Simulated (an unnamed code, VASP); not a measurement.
## Na5CoSO2: VASP beside the unnamed code

One calculation is typed for both programs; each brings its own data sets and cutoff. How far apart do they land?

Method: plane waves, with VASP 6.6.1 beside it; single point at PBEsol and single point at PBEsol, DFT+U, in the unnamed code.

## 1. Starting point

It takes space group P4/mmm (No. 123, tetragonal). Conventional cell: a = 4.598 Å, b = 4.598 Å, c = 8.056 Å, α = 90.00°, β = 90.00°, γ = 90.00°. Nearest to Co lie 2 O at 1.76 Å. Nearest to S lie 12 Na at 3.03 to 3.25 Å. Na has 2 O at 2.32 Å and 2 Na at 3.03 Å and 2 S at 3.03 Å nearest. Na has 2 O at 2.27 Å and 8 Na at 3.03 Å and 4 S at 3.25 Å nearest. Nearest to O lie 1 Co at 1.76 Å and 5 Na at 2.27 to 2.32 Å. Farther neighbours and most contacts between anions are not listed.

## 2. The unnamed code: single point, PBEsol

The unnamed code runs on its default PAW (the set named soft_2) files.

A single point gives forces, pressure and levels at one fixed geometry, so differences don't come from the geometry; what else differs is listed under the comparison.

Contents of input.yaml:

```yaml
crystal:
  lattice:
    - [4.5977, 0.0, 0.0]
    - [0.0, 4.5977, 0.0]
    - [0.0, 0.0, 8.0555]
  atoms:
    - { symbol: Co, position: [0.0, 0.0, 0.0], spin: 2.0 }
    - { symbol: S, position: [0.5, 0.5, 0.5] }
    - { symbol: Na, position: [0.5, 0.0, 0.7442] }
    - { symbol: Na, position: [0.0, 0.5, 0.7442] }
    - { symbol: Na, position: [0.5, 0.0, 0.2558] }
    - { symbol: Na, position: [0.0, 0.5, 0.2558] }
    - { symbol: Na, position: [0.0, 0.0, 0.5] }
    - { symbol: O, position: [0.0, 0.0, 0.7813] }
    - { symbol: O, position: [0.0, 0.0, 0.2187] }
hamiltonian:
  xc: pbesol
  pseudopotentials: { kind: paw }
magnetization:
  spin_polarized: true
kpoints:
  mp_grid: { grid: [4, 4, 2] }
scf:
  occupations: { method: gaussian, width: 0.05 }
  n_extra_bands: 9
output:
  forces: true
  stress: true
  eigenvalues: true
  write_density: true
  write_potential: true
  elf: true
  volumetric_format: npy
```

Started as:

```console
$ dft run input.yaml --threads 4 --pin off --max-ram 9216MiB --backend cpu --events-out ev --progress --plain --runs-dir out
```

Numbers of over 12 decimals in the logs are rounded to 6 here.

The log of the run:

```text
Warning: the band count 49 (scf.n_extra_bands) hosts the net moment |M| = 2.0000 μB (N_el = 80) but caps the reachable moment at 2·n_bands − N_el = 18.0000 μB, below the 50 bands that the automatic rule leaves for it — a moment growing past the seed, or the majority channel's smearing tail, pins there with fewer empty majority states than that count leaves; raise or omit scf.n_extra_bands unless the cap is intended
scf.n_extra_bands = 9 over 40 filled bands (N_el = 80.0): the run solves 49 bands
Engine: dft, aarch64-unknown-linux-gnu
Pseudopotentials: kind: paw
Pseudopotential: Co, paw, valence charge 17, recommended cutoff 420 eV (normal), Co.paw
Pseudopotential: S, paw, valence charge 6, recommended cutoff 420 eV (normal), S.paw
Pseudopotential: Na, paw, valence charge 9, recommended cutoff 420 eV (normal), Na.paw
Pseudopotential: O, paw, valence charge 6, recommended cutoff 420 eV (normal), O.paw
Functional definition: PBEsol
  exchange = pbesol_x
  correlation = pbesol_c
Crystal: 9 atoms, lattice volume = 170.284 Å³
Basis set: ecut = 420 eV, 3339 PW (Γ), exchange–correlation on 64×64×108 points (8 copies of the dense FFT grid, shifted against one another)
Bands: 49, of which v1, the nominal top of the filled ones, is band 40 counted from 1 (39 counted from 0)
Symmetry: 16 space group operations
Space group: P4/mmm (ITA 123), of the structure as read, at distance tolerance 5.5e-5 Å
Magnetic group: BNS 123.339 (UNI 999), of the structure as read, at distance tolerance 5.5e-5 Å
k-points: 12 of 32
Non-local potential: Co, projectors of the file, l = 0: 3, l = 1: 2, l = 2: 3, l = 3: 1
Non-local potential: S, projectors of the file, l = 0: 2, l = 1: 2, l = 2: 2
Non-local potential: Na, projectors of the file, l = 0: 3, l = 1: 2, l = 2: 1
Non-local potential: O, projectors of the file, l = 0: 2, l = 1: 2, l = 2: 1
PAW form: soft (Blöchl's): semilocal exchange-correlation on the pseudo side does not see the compensation charge
PAW frozen core: Co, regenerated for the run's functional, and the local potential with it (the file was generated under x = pbe(κ = 0.804, μ = 0.219515), c = pbe(β = 0.066725))
PAW frozen core: S, regenerated for the run's functional, and the local potential with it (the file was generated under x = pbe(κ = 0.804, μ = 0.219515), c = pbe(β = 0.066725))
PAW frozen core: Na, regenerated for the run's functional, and the local potential with it (the file was generated under x = pbe(κ = 0.804, μ = 0.219515), c = pbe(β = 0.066725))
PAW frozen core: O, regenerated for the run's functional, and the local potential with it (the file was generated under x = pbe(κ = 0.804, μ = 0.219515), c = pbe(β = 0.066725))
PAW one-centre angular grid: Co, 590 points (default); XC on 64 Gauss nodes
PAW one-centre angular grid: S, 110 points (default); XC on 64 Gauss nodes
PAW one-centre angular grid: Na, 110 points (default); XC on 64 Gauss nodes
PAW one-centre angular grid: O, 110 points (default); XC on 64 Gauss nodes
Initial density: superposition of atomic densities (chi_scale 0.1, normalization cell, long waves kept (reshape's long-wave potential 0.16 eV rms))
Starting moments: Σ|m| = 2 μB on 1 of 9 sites
Initial wavefunctions: pseudopotential atomic-orbital guess
Functional: x = pbesol(κ = 0.804, μ = 0.123457), c = pbesol(β = 0.046)
SCF iter   1: F=—  HF=-14484.720691 eV  |F-HF|=—  |Δ(HF+E_count)|=         —  Δρ=5.42e-2 (↑4.35e-2 ↓5.42e-2)  dr2=1.18e1  dr2_m=3.82e-1  M=2.133 μB ∫|m|=2.421 μB  β_m=0.30  ethr=3.10e-3  ⟨swp⟩=6.4  Hψ=4112  notcnv=0  defer=1
Mixer restart at iter 1: flushing history
preconditioner: auto → Kerker (q_TF=auto, 2.406 Å⁻¹)  [metal: Δε(μ)=0.030 eV  Ē_g=6.598 eV  σ=0.050 eV  W_gap=0.31  n_scr=38 (ndim 8)  ℏωp=15.1 eV  f_vac=0.040  D(μ)=5.80/eV (n_scr^D=38)]
spin=Collinear: Kerker preconditioning applied to the charge; magnetization (m = ρ↑ − ρ↓) channel mixes plain (no charge-response kernel on spin).
SCF iter   2: F=—  HF=-14483.359482 eV  |F-HF|=—  |Δ(HF+E_count)|=    1.36e0  Δρ=3.10e-2 (↑1.97e-2 ↓3.10e-2)  dr2=2.89e0  dr2_m=2.52e-1  M=2.125 μB ∫|m|=2.452 μB  β_m=0.42  ethr=3.10e-3  ⟨swp⟩=2.5  Hψ=1901  notcnv=0  defer=85
SCF iter   3: F=—  HF=-14483.251202 eV  |F-HF|=—  |Δ(HF+E_count)|=   1.08e-1  Δρ=1.56e-2 (↑9.19e-3 ↓1.56e-2)  dr2=9.51e-1  dr2_m=6.22e-2  M=2.062 μB ∫|m|=2.410 μB  β_m=0.58  ethr=3.10e-3  ⟨swp⟩=2.7  Hψ=2025  notcnv=0  defer=87
SCF iter   4: F=—  HF=-14483.513351 eV  |F-HF|=—  |Δ(HF+E_count)|=   2.62e-1  Δρ=9.77e-3 (↑9.77e-3 ↓5.82e-3)  dr2=3.80e-1  dr2_m=1.19e-2  M=2.004 μB ∫|m|=2.397 μB  β_m=0.55  ethr=1.19e-3  ⟨swp⟩=2.5  Hψ=2373  notcnv=0  defer=91
SCF iter   5: F=—  HF=-14483.433329 eV  |F-HF|=—  |Δ(HF+E_count)|=   8.00e-2  Δρ=4.27e-3 (↑2.48e-3 ↓4.27e-3)  dr2=2.12e-1  dr2_m=4.96e-3  M=2.000 μB ∫|m|=2.382 μB  β_m=0.68  ethr=4.75e-4  ⟨swp⟩=2.1  Hψ=2423  notcnv=0  defer=88
SCF iter   6: F=—  HF=-14483.407526 eV  |F-HF|=—  |Δ(HF+E_count)|=         —  Δρ=2.20e-3 (↑2.20e-3 ↓2.06e-3)  dr2=1.04e-1  dr2_m=9.95e-5  M=2.000 μB ∫|m|=2.399 μB  β_m=0.68  ethr=2.65e-4  ⟨swp⟩=2.0  Hψ=1442  notcnv=0  defer=88
Mixer restart at iter 6: flushing history
SCF iter   7: F=—  HF=-14483.405267 eV  |F-HF|=—  |Δ(HF+E_count)|=   2.26e-3  Δρ=1.52e-3 (↑1.52e-3 ↓1.45e-3)  dr2=7.51e-2  dr2_m=3.62e-5  M=2.000 μB ∫|m|=2.400 μB  β_m=0.78  ethr=1.31e-4  ⟨swp⟩=2.1  Hψ=1556  notcnv=0  defer=84
SCF iter   8: F=—  HF=-14483.401470 eV  |F-HF|=—  |Δ(HF+E_count)|=   3.80e-3  Δρ=2.27e-3 (↑2.27e-3 ↓2.27e-3)  dr2=6.83e-2  dr2_m=2.43e-5  M=2.000 μB ∫|m|=2.410 μB  β_m=0.23  ethr=9.39e-5  ⟨swp⟩=2.0  Hψ=1562  notcnv=0  defer=85
SCF iter   9: F=—  HF=-14483.396219 eV  |F-HF|=—  |Δ(HF+E_count)|=   5.25e-3  Δρ=8.59e-4 (↑8.59e-4 ↓8.33e-4)  dr2=3.92e-2  dr2_m=1.02e-5  M=2.000 μB ∫|m|=2.409 μB  β_m=0.49  ethr=8.54e-5  ⟨swp⟩=2.0  Hψ=1350  notcnv=0  defer=85
SCF iter  10: F=—  HF=-14483.386661 eV  |F-HF|=—  |Δ(HF+E_count)|=   9.56e-3  Δρ=6.96e-4 (↑4.62e-4 ↓6.96e-4)  dr2=6.49e-3  dr2_m=4.57e-5  M=2.000 μB ∫|m|=2.416 μB  β_m=0.78  ethr=4.90e-5  ⟨swp⟩=2.2  Hψ=1559  notcnv=0  defer=80
SCF iter  11: F=—  HF=-14483.385160 eV  |F-HF|=—  |Δ(HF+E_count)|=   1.50e-3  Δρ=1.88e-4 (↑1.88e-4 ↓1.48e-4)  dr2=3.66e-4  dr2_m=2.44e-6  M=2.000 μB ∫|m|=2.418 μB  β_m=0.84  ethr=8.12e-6  ⟨swp⟩=2.0  Hψ=1566  notcnv=0  defer=80
SCF iter  12: F=—  HF=-14483.385275 eV  |F-HF|=—  |Δ(HF+E_count)|=   1.14e-4  Δρ=3.01e-4 (↑2.57e-4 ↓3.01e-4)  dr2=5.18e-4  dr2_m=1.36e-6  M=2.000 μB ∫|m|=2.419 μB  β_m=0.84  ethr=4.58e-7  ⟨swp⟩=2.0  Hψ=2054  notcnv=0  defer=80
SCF iter  13: F=—  HF=-14483.385309 eV  |F-HF|=—  |Δ(HF+E_count)|=   3.41e-5  Δρ=5.35e-5 (↑5.35e-5 ↓5.28e-5)  dr2=4.51e-5  dr2_m=1.74e-8  M=2.000 μB ∫|m|=2.418 μB  β_m=0.85  ethr=4.58e-7  ⟨swp⟩=2.0  Hψ=2055  notcnv=0  defer=80
SCF iter  14: F=—  HF=-14483.385476 eV  |F-HF|=—  |Δ(HF+E_count)|=   1.67e-4  Δρ=4.23e-5 (↑2.54e-5 ↓4.23e-5)  dr2=7.51e-6  dr2_m=2.37e-7  M=2.000 μB ∫|m|=2.418 μB  β_m=0.93  ethr=5.63e-8  ⟨swp⟩=2.0  Hψ=1882  notcnv=0  defer=80
SCF iter  15: F=—  HF=-14483.385483 eV  |F-HF|=—  |Δ(HF+E_count)|=   6.87e-6  Δρ=1.26e-5 (↑1.11e-5 ↓1.26e-5)  dr2=1.50e-6  dr2_m=6.32e-9  M=2.000 μB ∫|m|=2.418 μB  β_m=0.96  ethr=9.39e-9  ⟨swp⟩=2.0  Hψ=1434  notcnv=0  defer=80
SCF iter  16: F=—  HF=-14483.385484 eV  |F-HF|=—  |Δ(HF+E_count)|=   1.83e-6  Δρ=5.22e-6 (↑4.76e-6 ↓5.22e-6)  dr2=1.66e-7  dr2_m=1.85e-9  M=2.000 μB ∫|m|=2.418 μB  β_m=0.98  ethr=1.88e-9  ⟨swp⟩=2.0  Hψ=1511  notcnv=0  defer=80
SCF iter  17: F=—  HF=-14483.385485 eV  |F-HF|=—  |Δ(HF+E_count)|=   8.82e-8  Δρ=2.10e-6 (↑1.85e-6 ↓2.10e-6)  dr2=3.42e-8  dr2_m=3.99e-10  M=2.000 μB ∫|m|=2.418 μB  β_m=0.99  ethr=2.08e-10  ⟨swp⟩=2.0  Hψ=2038  notcnv=0  defer=80
SCF iter  18: F=-14483.385485 eV  HF=-14483.385485 eV  |F-HF|=3.29e-9  |Δ(HF+E_count)|=   4.54e-9  Δρ=1.14e-6 (↑1.14e-6 ↓9.80e-7)  dr2=7.25e-9  dr2_m=1.10e-10  M=2.000 μB ∫|m|=2.418 μB  ethr=4.28e-11  ⟨swp⟩=11.7  Hψ=7390  notcnv=0
SCF 1 converged in 18 iterations: F = -14483.385485 eV  dr2 = 7.25e-9
  greatest PAW one-centre occupation: 1.002 electrons in one spin orbital (limit 2), on the Co atom at site 0 (counted from 0), in its partial waves of l = 1
SCF converged after 18 iterations
Magnetization: 2.0000 μB (41.0000 up, 39.0000 down)
Absolute magnetization: 2.4196 μB (∫|ρ↑−ρ↓|, with the PAW one-centre terms)
Spin contamination: 0.0406 ħ² per cell (⟨S²⟩ above its minimum at these occupations)
Per-site moments (μB) at R_I (Å): [(1.613173, 0.726717), (0.0021175, 1.248070), (-0.000450769, 0.956255), (-0.000450769, 0.956255), (-0.000450769, 0.956255), (-0.000450769, 0.956255), (0.00033108, 0.934730011875), (0.140206, 0.726717), (0.140206, 0.726717)]
Free energy (F): -14483.385485 eV
Harris-Foulkes:  -14483.385485 eV  (|F-HF|=3.29e-9)
Internal energy: -14483.385485 eV  (E = F + TS)
E sigma→0 (E₀):  -14483.385485 eV
Fermi energy:    5.062613 eV
--- Per-component energies (eV) ---
  E_band       = -1570.448896
  E_kinetic    = 1511.495925
  E_local      = -12565.108463  (includes V_loc(G=0)·N_el)
  E_nonlocal   = 1164.882754
  E_hartree    = 4902.203310
  E_xc         = -590.471631
  E_vxc        = -725.677256  (∫ρ·V_xc dr)
  E_paw        = -3640.042418  (= ΣΔE_a)
  E_vpaw       = -760.455837  (= ΣTr[D̂ρ^β])
  E_aug_tail   = 0.004810  (compensation charges beyond the density's cutoff)
  E_ewald      = -5266.944185
  E_core_change = 0.594413  (= ΣΔE_core)
  E_smearing   = -0.000000  (= −TS)
  E_closure    = -0.000000  (closes the sum)
  Σ components = -14483.385485   (vs F -14483.385485, Δ=0.00e0)
--- Forces (eV/Å), atoms counted from 1 ---
  atom   1  Co     0.00000000     0.00000000     0.00000000
  atom   2  S      0.00000000    -0.00000000     0.00000000
  atom   3  Na     0.00000000     0.00000000     0.14995083
  atom   4  Na     0.00000000     0.00000000     0.14995083
  atom   5  Na     0.00000000     0.00000000    -0.14995083
  atom   6  Na     0.00000000     0.00000000    -0.14995083
  atom   7  Na    -0.00000000    -0.00000000     0.00000000
  atom   8  O      0.00000000     0.00000000     0.47586015
  atom   9  O      0.00000000     0.00000000    -0.47586015
  max |Σ_I F_I| component: 5.55e-17 eV/Å
--- Stress (GPa, compression-positive) ---
       -0.689813       0.000000       0.000000
        0.000000      -0.689813       0.000000
        0.000000       0.000000      -3.011576
  P = ⅓ Tr σ = -1.4637 GPa (-14.637 kbar)
--- Band table (eV; the first three rows and the last of 24) ---
  k-point 0 ↑: bands = [... 36 lower, 2.6035, 3.3596, 3.4364, 3.4364, 3.5333, 5.3444, 7.4451, 8.2720, ... 5 higher]
  k-point 1 ↑: bands = [... 36 lower, 2.4712, 3.3605, 3.5333, 3.5355, 3.5355, 5.9455, 6.6618, 7.9233, ... 5 higher]
  k-point 2 ↑: bands = [... 36 lower, 2.6035, 3.4212, 3.4400, 3.4511, 3.5077, 5.8677, 7.3410, 8.4223, ... 5 higher]
  k-point 11 ↓: bands = [... 36 lower, 4.1353, 4.4303, 4.7778, 5.5493, 5.5493, 7.1380, 7.1380, 7.6771, ... 5 higher]
```

Elapsed: 8.2 s, on 4 threads of Arm Neoverse V1, shared host; peak memory 0.67 GiB.

In the SCF lines HF is the Harris–Foulkes energy and dr2 the Hartree energy of the density residual, in eV; the loop may stop once dr2 is under the threshold and the program's other checks hold. Hψ counts applications of the Hamiltonian.

The run ends at a pressure of -1.46 GPa, with forces up to 0.48 eV/Å.

(Continued in part 2 of 3.)

[Lines on the potential files, build, host, timing and source positions are cut from VASP's logs without a mark.]

[Logs are printed without paths, hosts, clocks, repeated set-up lines and the standing remarks that a program may print on its own settings, such as how far it seeks lower states.]

[Hosts, paths, dates, database ids (printed as entryN), source tags and the programs' standing remarks are cut or masked in the printed files.]
